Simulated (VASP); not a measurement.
# Ti3Nb (Pm-3m) in VASP: single point with PBEsol

Aim: the single point of Ti3Nb with PBEsol.

All numbers are computed with VASP 6.6.1; they aren't measurements. Logs are shortened: lines on timing, memory, paths and dates and some standing lists are left out, and cuts for length are marked.

## (1) The cell of the first run

The structure is cubic, space group Pm-3m (No. 221). Conventional cell: a = 3.986 Å, b = 3.986 Å, c = 3.986 Å, α = 90.00°, β = 90.00°, γ = 90.00°. Within 3.7 Å of Nb (site symmetry m-3m) lie 12 Ti at 2.82 Å. Ti (site symmetry 4/mmm) has 4 Nb at 2.82 Å and 8 Ti at 2.82 Å within 3.7 Å.

## (2) Single point, PBEsol

Input file INCAR:

```
SYSTEM = Ti3Nb
PREC     = Accurate       ! precision mode
ENCUT    = 500            ! plane-wave cutoff, eV
EDIFF    = 1E-6           ! SCF threshold, eV
ISMEAR   = -1             ! smearing method
SIGMA    = 0.05           ! smearing width, eV
LREAL    = .FALSE.        ! projectors in reciprocal space
LASPH    = .TRUE.         ! aspherical terms in the spheres
NELM     = 120            ! most SCF steps
ALGO     = Normal         ! electronic algorithm
ISIF     = 2              ! what is computed and relaxed
LWAVE    = .FALSE.        ! write WAVECAR
LCHARG   = .FALSE.        ! write CHGCAR
GGA      = PS             ! functional
NBANDS   = 32             ! bands
GGA_COMPAT= .FALSE.
```

Input file KPOINTS:

```
Automatic mesh
0
G
  6 6 6
  0 0 0
```

Input file POSCAR:

```
Ti3Nb
1.0
    3.9858178177      0.0000000000      0.0000000000
    0.0000000000      3.9858178177      0.0000000000
    0.0000000000      0.0000000000      3.9858178177
Nb Ti
1 3
Direct
    0.0000000000      0.0000000000      0.0000000000
    0.0000000000      0.5000000000      0.5000000000
    0.5000000000      0.0000000000      0.5000000000
    0.5000000000      0.5000000000      0.0000000000
```

Potentials or basis: VASP PAW PBE potentials, release 64 (Nb_sv, Ti_sv).

Command:

```bash
$ cat potpaw_PBE.64/Nb_sv/POTCAR potpaw_PBE.64/Ti_sv/POTCAR > POTCAR
$ mpirun -np 1 vasp_std > vasp.out
```

OUTCAR:

```text
SYSTEM = Ti3Nb
   PREC = Accurate
   ENCUT = 500
   EDIFF = 1E-6
   ISMEAR = -1
   LREAL = .FALSE.
   LASPH = .TRUE.
   NELM = 120
   ISIF = 2
   GGA = PS

 ion  position               nearest neighbor table
   1  0.000  0.000  0.000-   2 2.82   3 2.82   4 2.82   2 2.82   3 2.82   2 2.82   4 2.82   2 2.82
                             3 2.82   4 2.82   3 2.82   4 2.82
   2  0.000  0.500  0.500-   1 2.82   3 2.82   4 2.82   1 2.82   4 2.82   1 2.82   3 2.82   1 2.82
                             3 2.82   4 2.82   4 2.82   3 2.82
   3  0.500  0.000  0.500-   1 2.82   2 2.82   4 2.82   1 2.82   4 2.82   2 2.82   4 2.82   4 2.82
                             1 2.82   2 2.82   1 2.82   2 2.82
   4  0.500  0.500  0.000-   1 2.82   2 2.82   3 2.82   2 2.82   3 2.82   1 2.82   3 2.82   3 2.82
                             1 2.82   2 2.82   2 2.82   1 2.82

  LATTYP: Found a simple cubic cell.
 ALAT       =     3.9858178177

  Lattice vectors:

 A1 = (   3.9858178177,   0.0000000000,   0.0000000000)
 A2 = (   0.0000000000,   3.9858178177,   0.0000000000)
 A3 = (   0.0000000000,   0.0000000000,   3.9858178177)

Analysis of symmetry for initial positions (statically):
=====================================================================
 Subroutine PRICEL returns:
 Original cell was already a primitive cell.

 Routine SETGRP: Setting up the symmetry group for a
 simple cubic supercell.

 Subroutine GETGRP returns: Found 48 space group operations
 (whereof 48 operations were pure point group operations)
 out of a pool of 48 trial point group operations.

The static configuration has the point symmetry O_h .

Analysis of symmetry for dynamics (positions and initial velocities):
=====================================================================
 Subroutine PRICEL returns:
 Original cell was already a primitive cell.

 Routine SETGRP: Setting up the symmetry group for a
 simple cubic supercell.

 Subroutine GETGRP returns: Found 48 space group operations
 (whereof 48 operations were pure point group operations)
 out of a pool of 48 trial point group operations.

The dynamic configuration has the point symmetry O_h .

 Subroutine INISYM returns: Found 48 space group operations
 (whereof 48 operations are pure point group operations),
 and found     1 'primitive' translations

----------------------------------------------------------------------------------------

                                     Primitive cell

  volume of cell :      63.3217

  direct lattice vectors                    reciprocal lattice vectors
     3.985817818  0.000000000  0.000000000     0.250889540  0.000000000  0.000000000
     0.000000000  3.985817818  0.000000000     0.000000000  0.250889540  0.000000000
     0.000000000  0.000000000  3.985817818     0.000000000  0.000000000  0.250889540

  length of vectors
     3.985817818  3.985817818  3.985817818     0.250889540  0.250889540  0.250889540

  position of ions in fractional coordinates (direct lattice)
     0.000000000  0.000000000  0.000000000
     0.000000000  0.500000000  0.500000000
     0.500000000  0.000000000  0.500000000
     0.500000000  0.500000000  0.000000000

  ion indices of the primitive-cell ions
   primitive index   ion index
                 1           1
                 2           2
                 3           3
                 4           4

----------------------------------------------------------------------------------------

 KPOINTS: Automatic mesh

Automatic generation of k-mesh.
 Grid dimensions read from file:
 generate k-points for:    6    6    6

 Generating k-lattice:

  Cartesian coordinates                     Fractional coordinates (reciprocal lattice)
     0.041814923  0.000000000  0.000000000     0.166666667  0.000000000  0.000000000
     0.000000000  0.041814923  0.000000000     0.000000000  0.166666667  0.000000000
     0.000000000  0.000000000  0.041814923     0.000000000  0.000000000  0.166666667

  Length of vectors
     0.041814923  0.041814923  0.041814923

  Shift w.r.t. Gamma in fractional coordinates (k-lattice)
     0.000000000  0.000000000  0.000000000

 Subroutine IBZKPT returns following result:
 ===========================================

 Found     20 irreducible k-points:

 Following reciprocal coordinates:
            Coordinates               Weight
  0.000000  0.000000  0.000000      1.000000
  0.166667  0.000000  0.000000      6.000000
  0.333333  0.000000  0.000000      6.000000
  0.500000  0.000000  0.000000      3.000000
  0.166667  0.166667  0.000000     12.000000
  0.333333  0.166667  0.000000     24.000000
[... 12 lines left out ...]
  0.500000  0.500000  0.333333      6.000000
  0.500000  0.500000  0.500000      1.000000
   k-points           NKPTS =     20   k-points in BZ     NKDIM =     20   number of bands    NBANDS=     32
   number of dos      NEDOS =    301   number of ions     NIONS =      4
   total plane-waves  NPLWV =  27000
   dimension x,y,z NGX =    30 NGY =   30 NGZ =   30
   dimension x,y,z NGXF=    60 NGYF=   60 NGZF=   60
   ions per type =               1   3
   NGX,Y,Z   is equivalent  to a cutoff of  12.51, 12.51, 12.51 a.u.
   NGXF,Y,Z  is equivalent  to a cutoff of  25.03, 25.03, 25.03 a.u.
 SYSTEM =  Ti3Nb
   PREC   = accura    normal or accurate (medium, high low for compatibility)
   ISTART =      0    job   : 0-new  1-cont  2-samecut
   ICHARG =      2    charge: 1-file 2-atom 10-const
   ISPIN  =      1    spin polarized calculation?
   LNONCOLLINEAR =      F non collinear calculations
   LSORBIT =      F    spin-orbit coupling
   LASPH  =      T    aspherical Exc in radial PAW
   ENCUT  =  500.0 eV  36.75 Ry    6.06 a.u.   7.27  7.27  7.27*2*pi/ulx,y,z
   NELM   =    120;   NELMIN=  2; NELMDL= -5     # of ELM steps
   EDIFF  = 0.1E-05   stopping-criterion for ELM
   LREAL  =      F    real-space projection
   EDIFFG = 0.1E-04   stopping-criterion for IOM
   NSW    =      0    number of steps for IOM
   IBRION =     -1    ionic relax: 0-MD 1-quasi-New 2-CG
   NFREE  =      0    steps in history (QN), initial steepest desc. (CG)
   ISIF   =      2    stress and relaxation
   ISYM   =      2    0-nonsym 1-usesym 2-fastsym
   POTIM  = 0.5000    time-step for ionic-motion
   TEBEG  =    0.0;   TEEND  =   0.0 temperature during run
   PSTRESS=    0.0 pullay stress
   NELECT =      49.0000    total number of electrons
   NUPDOWN=      -1.0000    fix difference up-down
   EMIN   =  10.00;   EMAX   =-10.00  energy-range for DOS
   EFERMI =   0.00;   METHOD = LEGACY
   ISMEAR =    -1;   SIGMA  =   0.05  broadening in eV -4-tet -1-fermi 0-gaus
   EFERMI_NEDOS =   21; number of points for ismear=-14 and -15
   IALGO  =     38    algorithm
   IMIX   =      4    mixing-type and parameters
     AMIX     =   0.40;   BMIX     =  1.00
     AMIX_MAG =   1.60;   BMIX_MAG =  1.00
  volume/ion in A,a.u.               =      15.83       106.83
  Fermi-wavevector in a.u.,A,eV,Ry     =   1.502990  2.840239 30.735273  2.258979
  Thomas-Fermi vector in A             =   2.614159
   LORBIT       =      0    0 simple, 1 ext, 2 COOP (PROOUT), +10 PAW based schemes
   GGA     = PS    functional components
   LHFCALC =     F    Hartree Fock is set to
   AEXX    =    0.0000 exact exchange contribution
   IVDW    =     0    specifies the selected vdW correction
   LEPSILON=     F    determine dielectric tensor
   LRPA    =     F    only Hartree local field effects (RPA)
 non-spin polarized calculation
  energy-cutoff  :      500.00
  volume of cell :       63.32
 maximum number of plane-waves:      1640
 NGX is ok and might be reduce to    30
   NGX = 15   NGY = 15   NGZ = 15

 number of electron      48.9999992 magnetization

 Free energy of the ion-electron system (eV)
  ---------------------------------------------------
  ext. energy  EPLUGINS =         0.00000000
  ---------------------------------------------------
  free energy    TOTEN  =       -35.52785772 eV

  energy without entropy =      -35.48414303  energy(sigma->0) =      -35.50600037

 E-fermi :  10.2148     XC(G=0): -12.4075

 val. band max:       10.2045288211   @ k =   0.5000   0.5000   0.1667
 cond. band min:      10.2562683634   @ k =   0.5000   0.5000   0.1667
 fundamental gap:      0.0517395423
 Fermi energy:        10.2147594380

 k-point     1 :       0.0000    0.0000    0.0000
  band No.  band energies     occupation
      1     -46.1662      2.00000
      2     -45.9755      2.00000
      3     -45.9755      2.00000
      4     -43.9346      2.00000
      5     -22.7994      2.00000
      6     -22.7994      2.00000
[... 24 lines left out ...]
     31      13.7638      0.00000
     32      14.0749      0.00000

 k-point     2 :       0.1667    0.0000    0.0000
  band No.  band energies     occupation
      1     -46.1540      2.00000
      2     -45.9864      2.00000
      3     -45.9754      2.00000
      4     -43.9363      2.00000
      5     -22.7693      2.00000
      6     -22.7693      2.00000
[... 24 lines left out ...]
     31      13.0416      0.00000
     32      13.7570      0.00000

 k-point     3 :       0.3333    0.0000    0.0000
  band No.  band energies     occupation
      1     -46.1227      2.00000
      2     -46.0151      2.00000
      3     -45.9751      2.00000
      4     -43.9396      2.00000
      5     -22.6925      2.00000
      6     -22.6925      2.00000
[... 24 lines left out ...]
     31      12.8474      0.00000
     32      13.2796      0.00000

 k-point     4 :       0.5000    0.0000    0.0000
  band No.  band energies     occupation
      1     -46.0970      2.00000
      2     -46.0394      2.00000
      3     -45.9749      2.00000
      4     -43.9412      2.00000
      5     -22.6326      2.00000
      6     -22.6326      2.00000
[... 514 lines left out ...]
     31      11.2095      0.00000
     32      11.2734      0.00000

 k-point    19 :       0.5000    0.5000    0.3333
  band No.  band energies     occupation
      1     -46.0347      2.00000
      2     -46.0347      2.00000
      3     -46.0347      2.00000
      4     -43.9422      2.00000
      5     -22.8911      2.00000
      6     -22.7956      2.00000
[... 24 lines left out ...]
     31      11.0918      0.00000
     32      11.1630      0.00000

 k-point    20 :       0.5000    0.5000    0.5000
  band No.  band energies     occupation
      1     -46.0345      2.00000
      2     -46.0345      2.00000
      3     -46.0345      2.00000
      4     -43.9416      2.00000
      5     -22.9374      2.00000
      6     -22.8207      2.00000
[... 24 lines left out ...]
     31      11.4857      0.00000
     32      11.4857      0.00000

------------------------ aborting loop because EDIFF is reached ----------------------------------------

  FORCE on cell =-STRESS in cart. coord.  units (eV):
  Direction    XX          YY          ZZ          XY          YZ          ZX
  --------------------------------------------------------------------------------------
  -------------------------------------------------------------------------------------
  Total        3.7626378      3.7626378      3.7626378     -0.0000000      0.0000000      0.0000000
  in kB       95.2030069     95.2030069     95.2030069     -0.0000000      0.0000000      0.0000000
  external PRESSURE =      95.2030069 kB  Pullay stress =       0.0000000 kB

 VOLUME and BASIS-vectors are now :
 -----------------------------------------------------------------------------
  energy-cutoff  :      500.00
  volume of cell :       63.32
      direct lattice vectors                 reciprocal lattice vectors
     3.985817818  0.000000000  0.000000000     0.250889540  0.000000000  0.000000000
     0.000000000  3.985817818  0.000000000     0.000000000  0.250889540  0.000000000
     0.000000000  0.000000000  3.985817818     0.000000000  0.000000000  0.250889540

 POSITION                                       TOTAL-FORCE (eV/Angst)
 -----------------------------------------------------------------------------------
      0.00000      0.00000      0.00000         0.000000      0.000000      0.000000
      0.00000      1.99291      1.99291         0.000000      0.000000      0.000000
      1.99291      0.00000      1.99291         0.000000      0.000000      0.000000
      1.99291      1.99291      0.00000         0.000000      0.000000      0.000000
 -----------------------------------------------------------------------------------
    total drift:                                0.000000      0.000000     -0.000000

  FREE ENERGIE OF THE ION-ELECTRON SYSTEM (eV)
  ---------------------------------------------------
  free  energy   TOTEN  =       -35.5278577179 eV

  energy  without entropy=      -35.4841430288  energy(sigma->0) =      -35.50600037
```

It took 41 s on 1 thread of Intel Xeon (Emerald Rapids), shared host; peak memory 0.18 GiB.

Results:

| Item | Value |
| --- | --- |
| Free energy | -35.5279 eV |
| Pressure | 9.5 GPa |
| Band gap on the k mesh | zero (an odd number of electrons rules out a gap without spin polarisation) |

Caveat: the cell stands under pressure; the PAW data sets were made with another functional, which shifts forces and pressure a little.

The gap in the log of VASP goes by the Fermi energy; the results here count the filled bands.